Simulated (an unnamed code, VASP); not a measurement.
# Cross-check of Si32O65 (start site: O_i (4-fold void)) between VASP and the unnamed code, part 2 of 2

Aim: how closely do two programs agree when they are given the same cell, functional and k mesh? Of the first pair: The structure shown is the start of the unnamed-code relaxation below; VASP solves that cell, so the two are compared at the walk's first step.

VASP 6.6.1 and the unnamed code.

So far: The structure; the unnamed code: relaxation, r2SCAN.

**3. VASP: single point, r2SCAN, start cell, pair 1**

Level of this step: r2SCAN, spin-polarised from a ferromagnetic start; plane waves and PAW (Si, O) (VASP).

The same cell, functional and mesh now go to VASP, with its own data sets.

Lines of VASP's logs that name or quote its potential files are left out.

File INCAR:

```
SYSTEM = Si32O65
PREC = Accurate
ENCUT = 580
EDIFF = 1E-06
NELM = 200
ISMEAR = 0
SIGMA = 0.01
LREAL = Auto
ALGO = Normal
METAGGA = R2SCAN
LASPH = .TRUE.
NBANDS = 326
ISPIN = 2
MAGMOM = 0 0 -0 -0 -0 -0 0 -0 0 0 -0 -0 -0 -0 -0 -0 -0 -0 0 -0 0 -0 -0 0 -0 -0 -0 -0 -0.01 0 -0 0 -0 0 -0 0 0 0 0 0 0 -0 0 0.01 -0 -0 0 0.18 0.01 -0 -0 0 -0 -0 0 0 0 -0 0 -0 0 0 0.01 0.01 0 -0 -0 0 0 0 0 0 0.01 0 -0 0.02 0.01 0.01 0 0 -0 -0 -0 0.01 -0 0 0.16 0 0.35 0 0.01 0 0 0 0 0 0.96
LORBIT = 11
LWAVE = .FALSE.
LCHARG = .FALSE.
ISIF = 2
ISYM = 0
NUPDOWN = 2
GGA_COMPAT = .FALSE.
LMIXTAU = .TRUE.
```

File POSCAR:

```
Si32O65
1.0
    0.0000000000      8.3695907132      5.3368094992
    8.3695907132      0.0000000000      5.3368094992
    8.3695907132      8.3695907132      0.0000000000
Si O
32 65
Direct
    0.9938127781      0.0005254122      0.0030822911
    0.2446987792      0.2510762715      0.2501006849
[... 3 atom lines left out ...]
    0.2497135217      0.2559131080      0.7485282426
[... 1 atom line left out ...]
    0.3753382398      0.3777918842      0.8696471313
[... 2 atom lines left out ...]
    0.1212257326      0.6292001540      0.1234052261
[... 1 atom line left out ...]
    0.0059188033      0.4992590563      0.4962682383
[... 3 atom lines left out ...]
    0.5018209527      0.0001103979      0.0030784079
[... 2 atom lines left out ...]
    0.8715211146      0.3794023072      0.3760020150
[... 1 atom line left out ...]
    0.7494695548      0.2530824383      0.7450829782
    0.6197563394      0.1210497547      0.6300887675
[... 2 atom lines left out ...]
    0.7551130903      0.7475416328      0.2501147982
[... 1 atom line left out ...]
    0.8811118349      0.8769747150      0.3714778507
    0.5049495034      0.5021156731      0.4988525089
[... 1 atom line left out ...]
    0.6243748081      0.6311596083      0.6219022629
[... 4 atom lines left out ...]
    0.2539965109      0.2543545929      0.0946790815
    0.0303349640      0.2258326957      0.3688387966
[... 3 atom lines left out ...]
    0.9992585544      0.0046503354      0.6483640338
    0.2544570243      0.2473956276      0.8999617915
[... 3 atom lines left out ...]
    0.2781896884      0.4781041236      0.6209940660
[... 1 atom line left out ...]
    0.4781562876      0.2777785084      0.6216050168
    0.0027352214      0.4953769934      0.1558886642
[... 1 atom line left out ...]
    0.9995405771      0.4957195592      0.3524209585
[... 1 atom line left out ...]
    0.0241444769      0.7262326914      0.3737915888
[... 1 atom line left out ...]
    0.2164297286      0.5256516593      0.3805918190
[... 1 atom line left out ...]
    0.9945109228      0.4966825515      0.6584030830
[... 5 atom lines left out ...]
    0.2220673692      0.5342671038      0.8712041316
    0.4771258186      0.7811075887      0.6191692470
[... 1 atom line left out ...]
    0.7517226941      0.2484861387      0.3990463614
[... 3 atom lines left out ...]
    0.7722353534      0.4704990933      0.1301640899
[... 3 atom lines left out ...]
    0.7469805874      0.2545263993      0.9005239887
    0.5054507321      0.0032841216      0.8436577711
    0.7561901972      0.2498994901      0.5932618115
    0.5335886789      0.2249954528      0.8695615350
    0.7740724241      0.4670196556      0.6306734473
    0.7219131077      0.0295939492      0.8783404123
    0.9674676146      0.2810774198      0.6275515993
[... 1 atom line left out ...]
    0.7501217456      0.7459792491      0.4017663611
    0.5061123864      0.4998322704      0.3448705642
    0.7475479755      0.7445590599      0.0991784946
    0.5298889081      0.7199340434      0.3713295933
[... 1 atom line left out ...]
    0.7211740292      0.5282972141      0.3710778280
    0.9721097703      0.7721900780      0.1293231809
    0.5057842544      0.5030951146      0.6485209358
[... 1 atom line left out ...]
    0.5025561478      0.4974248335      0.8436020320
    0.7536043238      0.7477563676      0.5992543031
[... 1 atom line left out ...]
    0.7746789705      0.9766672227      0.6253792165
[... 2 atom lines left out ...]
    0.6882405950      0.4416929357      0.5568842094
```

File KPOINTS:

```
Points of the shifted mesh
1
Reciprocal
 0.2500000000  0.2500000000  0.2500000000 1
```

Potentials, in the order of the species: Si and O (PBE family, release 64).

The run is started by

```sh
$ export OMP_NUM_THREADS=3
$ mpirun -np 1 vasp_std
```

Numbers of over 12 decimals in the logs are rounded to 6 here.

What it wrote:

```text
[banner, memory and clock lines left out]
running    1 mpi-ranks, on    1 nodes
[...]
Offloading initialized ...    1 GPUs detected
[...]
|                                                                             |
|               ----> ADVICE to this user running VASP <----                  |
|                                                                             |
|     You enforced a specific xc type in the INCAR file but a different       |
|     [... a line on the potential file left out ...]
|     I HOPE YOU KNOW WHAT YOU ARE DOING!                                     |
|                                                                             |

 LDA part: xc-table for (None), standard interpolation
 POSCAR, INCAR and KPOINTS ok, starting setup
[...]
entering main loop
       N       E                     dE             d eps       ncg     rms          rms(c)
DAV:   1     0.292288125408E+04    0.29229E+04   -0.31956E+05  1304   0.175E+03
DAV:   2    -0.957046091869E+03   -0.38799E+04   -0.37891E+04  1540   0.377E+02
DAV:   3    -0.115526474403E+04   -0.19822E+03   -0.19689E+03  1576   0.861E+01
DAV:   4    -0.115773232213E+04   -0.24676E+01   -0.24580E+01  1536   0.105E+01
[...]
DAV:  14    -0.928810467978E+03   -0.22142E-04   -0.63622E-05  1488   0.205E-02    0.204E-02
DAV:  15    -0.928810471753E+03   -0.37754E-05   -0.98028E-06  1512   0.796E-03    0.177E-02
DAV:  16    -0.928810472001E+03   -0.24782E-06   -0.22751E-06   904   0.368E-03
   1 F= -.92881047E+03 E0= -.92881047E+03  d E =-.692529E-22  mag=     2.0000
```

OUTCAR, selected parts (step 3):

```text
  Total       38.4033523     36.6370096     23.7743027     -0.7100308     -1.3679089     -3.5507138
  in kB       82.2923721     78.5073762     50.9446089     -1.5214849     -2.9312147     -7.6086237
  external PRESSURE =      70.5814524 kB  Pullay stress =       0.0000000 kB

 POSITION                                       TOTAL-FORCE (eV/Angst)
 -----------------------------------------------------------------------------------
      0.03020      8.34360      5.30659        -1.297640      1.381668      1.949642
      4.19465      4.14127      2.64586        -0.102723      1.168767      1.280336
      2.12576      2.12828      1.32422        -0.309481     -0.380424      0.538070
      6.27212      6.31475      3.97000        -0.909230     -0.989144      2.852055
     12.55406      4.22956      5.31454         1.062492     -1.400070      1.843720
      8.40676      8.35488      2.69843        -1.282942      0.685437     -0.898421
      6.31185      6.24149      1.32926        -0.956621     -0.389625     -0.099466
     10.44055     10.42002      4.01931         0.508360      1.294112      0.086587
     12.52490      8.40477      2.68823         1.936811     -1.109658     -1.342083
      8.38911      4.22192      5.36403        -0.398832     -1.663934     -1.505580
[...]
7.54530      9.21854      9.30900         0.273347     -1.143072      0.662041
      9.63856      9.66106      5.38420         8.705896     -5.630624     -4.224569
     13.82565     13.87050      7.97099        -0.181576     -1.117685      1.566175
[...]
-----------------------------------------------------------------------------------
    total drift:                               -0.002419      0.008083     -0.018794

  FREE ENERGIE OF THE ION-ELECTRON SYSTEM (eV)
  ---------------------------------------------------
  free  energy   TOTEN  =      -928.8104720009 eV

  energy  without entropy=     -928.8104720009  energy(sigma->0) =     -928.81047200

 magnetization (x)
# of ion       s       p       d       tot
------------------------------------------
    1       -0.000   0.000   0.000   0.000
    2       -0.000  -0.000   0.000  -0.000
    3       -0.000   0.000   0.000   0.000
    4       -0.000   0.000   0.000   0.000
    5        0.000  -0.000   0.000  -0.000
    6        0.000   0.000   0.000   0.000
    7        0.000   0.000   0.000   0.000
    8        0.003   0.004   0.000   0.008
    9        0.001   0.001   0.000   0.001
   10        0.000   0.000   0.000   0.000
   11        0.000   0.000   0.000   0.000
   12        0.000   0.000   0.000   0.000
   13        0.002   0.002   0.000   0.003
[...]
--------------------------------------------------
tot          0.089   1.643   0.000   1.731

[... 3 further parts left out ...]
[key lines of the parts left out:]
E-fermi :  10.7623
```

The run ends at a pressure of 7.06 GPa, with forces up to 11 eV/Å.

**4. Side by side**

Known differences besides the potentials themselves: VASP starts from the moments at which the unnamed code ended; VASP keeps PBE cores, the unnamed code makes them for the functional; fixed occupations in the unnamed code, narrow Gaussian smearing in VASP; the cutoff is 500 eV in the unnamed code and 580 eV in VASP (PREC = Accurate, projectors in real space). Total energies have different zeros and are not compared.

Forces on 10 of the 97 atoms, those with the largest forces and the largest differences (eV/Å; atoms numbered as in POSCAR):

```
atom        unnamed x, y, z           VASP x, y, z
 Si4  -0.905, -0.981, 2.830  -0.909, -0.989, 2.852
Si23   -0.667, 0.072, 2.777   -0.676, 0.067, 2.816
Si27  -1.041, 0.617, -3.689  -1.026, 0.602, -3.714
 O56   -0.468, 0.852, 0.906   -0.501, 0.890, 0.919
 O62   0.867, -0.612, 2.008   0.899, -0.642, 2.038
 O76  -7.336, 4.310, -3.642  -7.302, 4.312, -3.649
 O78    4.612, 6.650, 4.101    4.623, 6.603, 4.119
 O86  0.162, -0.465, -1.582  0.194, -0.501, -1.611
 O87  -5.335, -7.503, 4.115  -5.349, -7.467, 4.114
 O89  8.727, -5.620, -4.224  8.706, -5.631, -4.225
```

The forces differ by 18 meV/Å r.m.s., which is 1.1 % of the r.m.s. force of 1.530 eV/Å (both taken over all components). Moments aren't recorded for both runs of this pair, so they may hold unlike magnetic states.

**5. The unnamed code: relaxation, r2SCAN**

This run makes the geometry at which the two programs are then compared.

The structure compared here is the end of the unnamed-code relaxation.

This is the run of step 2 again, met here at its other cell.

**6. VASP: single point, r2SCAN, relaxed atoms in a fixed cell, pair 2**

The same cell, functional and mesh now go to VASP, with its own data sets.

INCAR is that of step 3.

File POSCAR:

```
Si32O65
1.0
    0.0000000000      8.3695907100      5.3368095000
    8.3695907100      0.0000000000      5.3368095000
    8.3695907100      8.3695907100      0.0000000000
Si O
32 65
Direct
    0.0018289832      0.0004323245      0.9990290238
    0.2526027204      0.2490597547      0.2502468593
[... 3 atom lines left out ...]
    0.2507772947      0.2477946362      0.7505402944
[... 1 atom line left out ...]
    0.3705503407      0.3804328132      0.8835118258
[... 2 atom lines left out ...]
    0.1274371793      0.6246379990      0.1249901781
[... 1 atom line left out ...]
    0.9996107693      0.5010135647      0.5000755589
[... 3 atom lines left out ...]
    0.5012450489      0.0026271249      0.9985347245
[... 2 atom lines left out ...]
    0.8819096375      0.3725309513      0.3711617586
[... 1 atom line left out ...]
    0.7509819049      0.2511851053      0.7490448265
    0.6299555259      0.1200644173      0.6233755611
[... 2 atom lines left out ...]
    0.7545765464      0.7514017445      0.2468578224
[... 1 atom line left out ...]
    0.8763185730      0.8757262348      0.3734671957
    0.5015674665      0.5012657691      0.4788934478
[... 1 atom line left out ...]
    0.6219408340      0.6316805589      0.6321771884
[... 5 atom lines left out ...]
    0.0328287534      0.2206597213      0.3718061094
[... 3 atom lines left out ...]
    0.0004825524      0.0018093029      0.6519252090
    0.2538483467      0.2535832692      0.9007415332
[... 3 atom lines left out ...]
    0.2846954910      0.4702955502      0.6207328395
[... 1 atom line left out ...]
    0.4646481743      0.2584506132      0.6189692706
    0.0071740982      0.4979033154      0.1510681920
[... 1 atom line left out ...]
    0.0006535009      0.4999940134      0.3472276635
[... 1 atom line left out ...]
    0.0292722446      0.7225237585      0.3745593668
[... 1 atom line left out ...]
    0.2229411371      0.5288818414      0.3734415407
[... 1 atom line left out ...]
    0.0025774000      0.5005610029      0.6522303157
[... 2 atom lines left out ...]
    0.2530447031      0.7491851800      0.5973206242
[... 2 atom lines left out ...]
    0.2150022265      0.5298696099      0.8854813735
    0.4723811896      0.7872394347      0.6279650766
[... 1 atom line left out ...]
    0.7531970909      0.2490471084      0.4009966853
[... 7 atom lines left out ...]
    0.7517045444      0.2506229353      0.9032557002
    0.5023758499      0.0015663101      0.8456324279
    0.7659508212      0.2363235213      0.5938951478
    0.5292144034      0.2260151209      0.8740112144
    0.7760761190      0.4729110819      0.6267402027
    0.7221686873      0.0302765432      0.8746700741
    0.9719741557      0.2801169338      0.6247953350
[... 1 atom line left out ...]
    0.7487718220      0.7484669448      0.4058637619
    0.5009956611      0.5013339999      0.3388383547
    0.7497957730      0.7557381850      0.0918049833
    0.5320028706      0.7178044825      0.3734845900
    0.7799426386      0.9722083789      0.1248405235
    0.7430870468      0.5373378371      0.3407640311
    0.9749782339      0.7800917210      0.1228160503
    0.4646327340      0.5376929907      0.6776255321
[... 1 atom line left out ...]
    0.5027531207      0.4995780663      0.8571849173
    0.7534567501      0.7512606693      0.5967811498
[... 1 atom line left out ...]
    0.7816887550      0.9694041093      0.6230015441
[... 2 atom lines left out ...]
    0.5839949836      0.4156564006      0.5915011561
```

KPOINTS is that of step 3.

What it wrote:

```text
[banner, memory and clock lines left out]
running    1 mpi-ranks, on    1 nodes
[...]
Offloading initialized ...    1 GPUs detected
[...]
[... a notice as in an earlier step ...]

 LDA part: xc-table for (None), standard interpolation
 POSCAR, INCAR and KPOINTS ok, starting setup
[...]
entering main loop
       N       E                     dE             d eps       ncg     rms          rms(c)
DAV:   1     0.290880545868E+04    0.29088E+04   -0.31967E+05  1304   0.175E+03
DAV:   2    -0.969355253027E+03   -0.38782E+04   -0.37880E+04  1524   0.377E+02
DAV:   3    -0.116338218989E+04   -0.19403E+03   -0.19277E+03  1584   0.854E+01
DAV:   4    -0.116579509875E+04   -0.24129E+01   -0.24025E+01  1544   0.104E+01
[...]
DAV:  15    -0.938213603160E+03   -0.96487E-05   -0.35507E-05  1536   0.178E-02    0.141E-02
DAV:  16    -0.938213605595E+03   -0.24354E-05   -0.89314E-06  1456   0.676E-03    0.919E-03
DAV:  17    -0.938213606435E+03   -0.83972E-06   -0.15483E-06   888   0.323E-03
   1 F= -.93821361E+03 E0= -.93821361E+03  d E =-.905423E-16  mag=     2.0000
```

From OUTCAR (step 6):

```text
  Total       34.2689657     17.6745988     21.7099018      8.5372508     -0.3131827     -0.2464237
  in kB       73.4330289     37.8738983     46.5209209     18.2939921     -0.6711014     -0.5280474
  external PRESSURE =      52.6092827 kB  Pullay stress =       0.0000000 kB

 POSITION                                       TOTAL-FORCE (eV/Angst)
 -----------------------------------------------------------------------------------
      8.36508      8.37677      0.01207         0.000514     -0.004473     -0.001232
      4.17899      4.20865      2.67728         0.000927     -0.003042     -0.008409
      2.08564      2.09042      1.34771         0.006306      0.006953      0.001687
      6.25306      6.24358      3.98358         0.005934      0.009546      0.032710
     12.53501      4.19859      5.34916         0.007253     -0.006684      0.000246
      8.35565      8.38062      2.66078         0.018860     -0.018272     -0.005368
      6.28675      6.26985      1.33522        -0.005752     -0.006614     -0.000443
     10.57870     10.49599      4.00785         0.004500      0.015072     -0.026454
      4.21038      8.37567      8.01441         0.003674     -0.000098     -0.004186
      8.36601      4.18666      5.34899         0.004285     -0.000251     -0.003297
[...]
7.55697      9.18809      9.36647        -0.018174      0.020666     -0.001302
     10.17172      9.56023      5.34922        -0.030144     -0.056508     -0.004712
     13.82797     13.82786      8.03547        -0.016208     -0.015075      0.006091
[...]
-----------------------------------------------------------------------------------
    total drift:                               -0.000953     -0.019154     -0.034736

  FREE ENERGIE OF THE ION-ELECTRON SYSTEM (eV)
  ---------------------------------------------------
  free  energy   TOTEN  =      -938.2136064350 eV

  energy  without entropy=     -938.2136064350  energy(sigma->0) =     -938.21360644

 magnetization (x)
# of ion       s       p       d       tot
------------------------------------------
    1        0.000   0.000   0.000   0.000
    2       -0.000   0.000   0.000   0.000
    3       -0.000  -0.000   0.000  -0.000
    4       -0.000  -0.000   0.000  -0.000
    5        0.000  -0.000   0.000  -0.000
    6       -0.000  -0.001   0.000  -0.001
    7        0.000   0.000   0.000   0.000
    8       -0.001  -0.002   0.000  -0.003
    9        0.001   0.001   0.000   0.002
   10       -0.000   0.000   0.000   0.000
   11       -0.000  -0.000   0.000  -0.000
   12       -0.000  -0.000   0.000  -0.000
   13       -0.000  -0.000   0.000  -0.000
[...]
--------------------------------------------------
tot          0.041   1.756   0.000   1.797

[... 1 part as in an earlier step ...]

[... 2 further parts left out ...]
[key lines of the parts left out:]
E-fermi :   7.9405
```

The run ends at a pressure of 5.26 GPa, with forces up to 0.094 eV/Å.

**7. Side by side**

What differs besides the data sets and the points named for the pairs above, as far as they apply: site moments are counted in spheres of each program's own size. Total energies have different zeros and are not compared.

The two programs side by side:

```
                             quantity  unnamed  VASP  difference
total moment, fixed by the input (μB)    2.00  2.00        0.00
                   moment on O97 (μB)    0.96  1.01       -0.06
                   moment on O89 (μB)    0.35  0.36       -0.01
                   moment on O48 (μB)    0.18  0.19        0.00
                   moment on O87 (μB)    0.17  0.17        0.00
```

The largest component of a force difference here is 113 meV/Å.

**8. Outcome**

```json
{"r.m.s. force difference (single point, r2SCAN, start cell, pair 1)": "1.1 % of the r.m.s. force", "r.m.s. force difference (single point, r2SCAN, relaxed atoms in a fixed cell, pair 2)": "15 meV/Å"}
```

The r.m.s. force difference is 15 meV/Å (single point, r2SCAN, relaxed atoms in a fixed cell, pair 2), beyond the 12 meV/Å picked in this series as the mark of a large difference. What causes the difference of the single point, r2SCAN, relaxed atoms in a fixed cell, pair 2 pair stays open here. Such differences can come from data sets, numerical settings and the points named under the comparisons, not from the functional's error against experiment.

[Lines on the potential files, build, host, timing and source positions are cut from VASP's logs without a mark.]

[Logs are printed without paths, hosts, clocks, repeated set-up lines and the standing remarks that a program may print on its own settings, such as how far it seeks lower states.]

[Hosts, paths, dates, database ids (printed as entryN), source tags and the programs' standing remarks are cut or masked in the printed files.]

[VASP runs that did not converge can be left out without a line of their own.]
